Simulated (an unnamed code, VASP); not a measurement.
# Te2Pt (1T-PtTe2 bilayer, AA): VASP beside the unnamed code, part 2 of 2

One calculation is typed for both programs; each brings its own data sets. How far apart do they land? Of the first pair: The structure shown is the start of the unnamed-code relaxation below; VASP solves that cell, so the two are compared at the walk's first step.

VASP 6.6.1 and the unnamed code.

So far: The starting structure; the unnamed code: relaxation, PBE with D3(BJ); VASP: single point, PBE with D3(BJ), start cell, pair 1.

## Step 3: VASP: single point, PBE with D3(BJ), start cell, pair 1 (continued)

Level of this step: PBE with D3(BJ); plane waves and PAW (Te, Pt) (VASP).

Numbers of over 12 decimals in the logs are rounded to 6 here.

From OUTCAR (step 3):

```text
ion  position               nearest neighbor table
   1  0.667  0.333  0.414-   5 2.62   5 2.62   5 2.62   2 3.37   2 3.37   2 3.37
   2  0.333  0.667  0.465-   5 2.62   5 2.62   5 2.62   1 3.37   1 3.37   1 3.37
   3  0.667  0.333  0.535-   6 2.62   6 2.62   6 2.62   4 3.37   4 3.37   4 3.37
   4  0.333  0.667  0.586-   6 2.62   6 2.62   6 2.62   3 3.37   3 3.37   3 3.37
   5  0.000  0.000  0.439-   1 2.62   1 2.62   1 2.62   2 2.62   2 2.62   2 2.62
   6  0.000  0.000  0.561-   3 2.62   3 2.62   3 2.62   4 2.62   4 2.62   4 2.62

  LATTYP: Found a hexagonal cell.
 ALAT       =     4.0200000000
 C/A-ratio  =    11.7902124378

 Subroutine GETGRP returns: Found 12 space group operations
 (whereof 12 operations were pure point group operations)

The static configuration has the point symmetry D_3d.

 Found     19 irreducible k-points:

   k-points           NKPTS =     19   k-points in BZ     NKDIM =     19   number of bands    NBANDS=     28

   dimension x,y,z NGX =    28 NGY =   28 NGZ =  320
   dimension x,y,z NGXF=    56 NGYF=   56 NGZF=  640

   ENCUT  =  400.0 eV  29.40 Ry    5.42 a.u.   6.56  6.56 77.29*2*pi/ulx,y,z

   NELECT =      44.0000    total number of electrons

 k-points in reciprocal lattice and weights: Automatic mesh
   0.00000000  0.00000000  0.00000000       0.007
   0.08333333 -0.00000000  0.00000000       0.042
   0.16666667  0.00000000  0.00000000       0.042
   0.25000000  0.00000000  0.00000000       0.042
   0.33333333  0.00000000  0.00000000       0.042
   0.41666667  0.00000000  0.00000000       0.042
   0.50000000  0.00000000  0.00000000       0.021
   0.08333333  0.08333333  0.00000000       0.042
   0.16666667  0.08333333  0.00000000       0.083
[...]
0.33333333  0.25000000  0.00000000       0.083
   0.33333333  0.33333333  0.00000000       0.014

 dipolmoment           0.000000      0.000000      0.000007 electrons x Angstroem

 average (electrostatic) potential at core
       1 -96.6058       2 -96.6836       3 -96.6836       4 -96.6057       5 -76.6483
       6 -76.6482

 E-fermi :  -1.3265

 k-point     1 :       0.0000    0.0000    0.0000
  band No.  band energies     occupation
    ...
     18      -2.2325      2.00000
     19      -2.2325      2.00000
     20      -2.1492      2.00000
     21      -2.1492      2.00000
     22      -1.6914      1.99865
     23       0.4513      0.00000
     24       0.4513      0.00000
     25       0.6426      0.00000
     26       0.6426      0.00000
     27       1.7367      0.00000
    ...

 k-point     2 :       0.0833   -0.0000    0.0000
  band No.  band energies     occupation
    ...
     18      -2.4411      2.00000
     19      -2.3663      2.00000
     20      -2.3331      2.00000
     21      -2.2376      2.00000
     22      -1.4889      1.92520
     23      -0.1149      0.00000
     24       0.1388      0.00000
     25       0.3261      0.00000
     26       0.5463      0.00000
     27       2.0773      0.00000
    ...

 k-point     3 :       0.1667    0.0000    0.0000
  band No.  band energies     occupation
    ...
     18      -2.7141      2.00000
     19      -2.6609      2.00000
     20      -2.5480      2.00000
     21      -2.2259      2.00000
     22      -1.4414      1.81749
     23      -0.8393      0.00012
     24      -0.6292      0.00000
     25       0.1589      0.00000
     26       0.4270      0.00000
     27       2.1888      0.00000
    ...

 Edisp (eV)   -2.52646

  Total       7.09756     7.09756     7.96657     0.00000     0.00000     0.00000
  in kB      17.14310    17.14310    19.24205     0.00000     0.00000     0.00000
  external pressure =       17.84 kB  Pullay stress =        0.00 kB

  energy-cutoff  :      400.00
  volume of cell :      663.33
      direct lattice vectors                 reciprocal lattice vectors
     4.020000000  0.000000000  0.000000000     0.248756219  0.143619475  0.000000000
    -2.010000000  3.481422000  0.000000000     0.000000000  0.287238950  0.000000000
     0.000000000  0.000000000 47.396654000     0.000000000  0.000000000  0.021098536

 POSITION                                       TOTAL-FORCE (eV/Angst)
 -----------------------------------------------------------------------------------
      2.01000      1.16047     19.60000         0.000000     -0.000000     -1.949800
     -0.00000      2.32095     22.04833        -0.000000      0.000000      1.991325
      2.01000      1.16047     25.34833        -0.000000     -0.000000     -1.991325
     -0.00000      2.32095     27.79665        -0.000000      0.000000      1.949800
      0.00000      0.00000     20.82416         0.000000     -0.000000      0.243559
      0.00000      0.00000     26.57249        -0.000000      0.000000     -0.243559
 -----------------------------------------------------------------------------------
    total drift:                                0.000000     -0.000000      0.000828

  FREE ENERGIE OF THE ION-ELECTRON SYSTEM (eV)
  ---------------------------------------------------
  free  energy   TOTEN  =       -28.8893834517 eV

  energy  without entropy=      -28.8805974913  energy(sigma->0) =      -28.88499047

 vacuum level on the upper side and lower side of the slab         2.914         2.914

 total charge
# of ion       s       p       d       tot
------------------------------------------
    1        1.388   1.932   0.071   3.391
    2        1.391   1.920   0.075   3.386
    3        1.391   1.920   0.075   3.386
    4        1.388   1.932   0.071   3.391
    5        0.709   0.762   8.123   9.593
    6        0.709   0.762   8.123   9.593
--------------------------------------------------
tot          6.975   9.227  16.538  32.741

[... 3 further parts left out ...]
```

## Step 4: Differences

Known differences besides the potentials themselves: the unnamed code cuts the interaction across the vacuum, VASP repeats the sheet with a dipole correction (LDIPOL); the data sets hold 100 valence electrons in the unnamed code (on its default PAW (the set named soft_2) files) and 44 in VASP; the cutoff is 420 eV in the unnamed code and 400 eV in VASP. Total energies have different zeros and are not compared.

Forces (eV/Å; atoms numbered as in POSCAR):

```tsv
atom	unnamed code x, y, z	VASP x, y, z
Te1	0.000, 0.000, -1.966	0.000, 0.000, -1.950
Te2	0.000, 0.000, 2.008	0.000, 0.000, 1.991
Te3	0.000, 0.000, -2.008	0.000, 0.000, -1.991
Te4	0.000, 0.000, 1.966	0.000, 0.000, 1.950
Pt5	0.000, 0.000, 0.242	0.000, 0.000, 0.244
Pt6	0.000, 0.000, -0.242	0.000, 0.000, -0.244
```

The forces differ by 7.7 meV/Å r.m.s., which is 0.8 % of the r.m.s. force of 0.933 eV/Å (both taken over all components). Where the cell holds vacuum, a pressure given here is an average over it and none of the material.

## Step 5: unnamed code: relaxation, PBE with D3(BJ)

This run makes the geometry at which the two programs are then compared.

The structure compared here is the end of the unnamed-code relaxation.

This is the run of step 2 again, met here at its other cell.

## Step 6: VASP: single point, PBE with D3(BJ), relaxed cell, pair 2

The same cell, functional, mesh and smearing now go to VASP, with its own data sets.

INCAR reads:

```
SYSTEM = Te2Pt
PREC = Accurate
ENCUT = 400
EDIFF = 1E-06
NELM = 120
ISMEAR = -1
SIGMA = 0.05
LREAL = .FALSE.
ALGO = Normal
GGA = PE
IVDW = 12
NBANDS = 28
LASPH = .TRUE.
LORBIT = 11
LWAVE = .FALSE.
LCHARG = .FALSE.
ISIF = 2
LDIPOL = .TRUE.
IDIPOL = 3
DIPOL = 0.5 0.5 0.5
LVHAR = .TRUE.
GGA_COMPAT = .FALSE.
NELMDL = -8
KPAR = 2
```

POSCAR reads:

```
Te2Pt
1.0
    4.0091514029      0.0000000000      0.0000000000
   -2.0045757014      3.4720269625      0.0000000000
    0.0000000000      0.0000000000     47.3966535508
Te Pt
4 2
Direct
    0.6666666667      0.3333333333      0.4158648407
    0.3333333333      0.6666666667      0.4743208545
    0.6666666667      0.3333333333      0.5256791455
    0.3333333333      0.6666666667      0.5841351593
    0.0000000000      0.0000000000      0.4456633168
    0.0000000000      0.0000000000      0.5543366832
```

KPOINTS reads:

```
Automatic mesh
0
Gamma
12 12 1
0 0 0
```

Potentials, in the order of the species: Te and Pt (PBE family, release 64).

Launch:

```bash
$ mpirun -np 2 vasp_std
```

What it wrote:

```text
[... set-up lines as in an earlier step ...]
 entering main loop
       N       E                     dE             d eps       ncg     rms          rms(c)
DAV:   1     0.330118101487E+03    0.33012E+03   -0.11839E+04  1080   0.907E+02
DAV:   2     0.192312917196E+02   -0.31089E+03   -0.29955E+03  1700   0.178E+02
DAV:   3    -0.264659343665E+02   -0.45697E+02   -0.44897E+02  1360   0.774E+01
DAV:   4    -0.278288476734E+02   -0.13629E+01   -0.13468E+01  1500   0.151E+01
[...]
DAV:  25    -0.269779061084E+02   -0.24827E-05   -0.53483E-08   744   0.774E-04    0.397E-04
DAV:  26    -0.269779081417E+02   -0.20333E-05   -0.47468E-08   700   0.446E-04    0.233E-04
DAV:  27    -0.269779085171E+02   -0.37534E-06   -0.11916E-08   672   0.269E-04
   1 F= -.29664376E+02 E0= -.29654980E+02  d E =-.187931E-01
```

OUTCAR, selected parts (step 6):

```text
 Edisp (eV)   -2.68647

  Total      -0.22380    -0.22380    -0.16455    -0.00000     0.00000     0.00000
  in kB      -0.54349    -0.54349    -0.39960    -0.00000     0.00000     0.00000
  external pressure =       -0.50 kB  Pullay stress =        0.00 kB

 POSITION                                       TOTAL-FORCE (eV/Angst)
 -----------------------------------------------------------------------------------
      2.00458      1.15734     19.71060         0.000000      0.000000      0.017132
     -0.00000      2.31468     22.48122         0.000000      0.000000     -0.011108
      2.00458      1.15734     24.91543        -0.000000      0.000000      0.011108
     -0.00000      2.31468     27.68605        -0.000000     -0.000000     -0.017132
      0.00000      0.00000     21.12295         0.000000      0.000000      0.002732
      0.00000      0.00000     26.27370         0.000000      0.000000     -0.002732
 -----------------------------------------------------------------------------------
    total drift:                               -0.000000      0.000000     -0.000000

  FREE ENERGIE OF THE ION-ELECTRON SYSTEM (eV)
  ---------------------------------------------------
  free  energy   TOTEN  =       -29.6643760966 eV

  energy  without entropy=      -29.6455829663  energy(sigma->0) =      -29.65497953

[... 1 part as in an earlier step ...]

[... 2 further parts left out ...]
[key lines of the parts left out:]
E-fermi :  -1.3753
```

## Step 7: Differences

What differs besides the data sets and the points named for the pairs above, as far as they apply: the data sets hold 100 valence electrons in the unnamed code (on its default PAW (the set named soft_2) files) and 44 in VASP. Total energies have different zeros and are not compared.

The largest component of a force difference here is 17 meV/Å. Where the cell holds vacuum, a pressure given here is an average over it and none of the material.

## Step 8: Outcome

```json
{"r.m.s. force difference (single point, PBE with D3(BJ), start cell, pair 1)": "0.83 % of the r.m.s. force", "r.m.s. force difference (single point, PBE with D3(BJ), relaxed cell, pair 2)": "6.9 meV/Å"}
```

In words: The r.m.s. force difference is 6.9 meV/Å (single point, PBE with D3(BJ), relaxed cell, pair 2), within the 12 meV/Å picked in this series as the mark of a large difference. The data sets hold unlike numbers of valence electrons (100 in the unnamed code and 44 in VASP), so part of the differences may come from the potentials. Such differences can come from data sets, numerical settings and the points named under the comparisons, not from the functional's error against experiment.

[Lines on the potential files, build, host, timing and source positions are cut from VASP's logs without a mark.]

[Logs are printed without paths, hosts, clocks, repeated set-up lines and the standing remarks that a program may print on its own settings, such as how far it seeks lower states.]

[Hosts, paths, dates, database ids (printed as entryN), source tags and the programs' standing remarks are cut or masked in the printed files.]

[VASP runs that did not converge can be left out without a line of their own.]
